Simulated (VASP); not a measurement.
OSZICAR of a VASP run on ZnNi (space group Pm-3m):

File OSZICAR:
```
       N       E                     dE             d eps       ncg     rms          rms(c)
DAV:   1     0.826797059256E+02    0.82680E+02   -0.93802E+03  1792   0.186E+03
DAV:   2    -0.562805069307E+01   -0.88308E+02   -0.86021E+02  1687   0.281E+02
DAV:   3    -0.788997181802E+01   -0.22619E+01   -0.22551E+01  2065   0.583E+01
DAV:   4    -0.790762555159E+01   -0.17654E-01   -0.17652E-01  2188   0.416E+00
DAV:   5    -0.790790267589E+01   -0.27712E-03   -0.27712E-03  2115   0.428E-01    0.981E+00
DAV:   6    -0.842869969256E+01   -0.52080E+00   -0.13001E+01  1789   0.663E+01    0.106E+01
DAV:   7    -0.707696171039E+01    0.13517E+01   -0.58854E+00  1849   0.696E+01    0.347E+00
DAV:   8    -0.706414782449E+01    0.12814E-01   -0.20912E-01  1874   0.706E+00    0.142E+00
DAV:   9    -0.705610782314E+01    0.80400E-02   -0.15359E-02  2052   0.185E+00    0.164E-01
DAV:  10    -0.705597929837E+01    0.12852E-03   -0.57277E-04  2336   0.397E-01    0.671E-02
DAV:  11    -0.705597599073E+01    0.33076E-05   -0.36664E-05  2216   0.908E-02    0.209E-02
DAV:  12    -0.705597518683E+01    0.80389E-06   -0.14823E-06  1584   0.131E-02
   1 F= -.70559752E+01 E0= -.70557890E+01  d E =-.558457E-03
```

Which electronic solver shows in the log?

It is blocked Davidson (ALGO = Normal, or the opening steps of other solvers). The INCAR had ALGO = Normal.

How was spin treated?

Without spin polarisation: there is no mag entry.

Can the final energy be trusted as converged?

Self-consistency was reached. It stopped with EDIFF = 1E-6, NELM = 100 (PBE GGA, plane waves, VASP's PBE PAW potentials (set 64)).

The structure comes from a computed database's ZnNi entry (Pm-3m); how it stands against other phases isn't given here. The cell was not relaxed at this level. The run is not spin-polarised, so no magnetic state was tried.
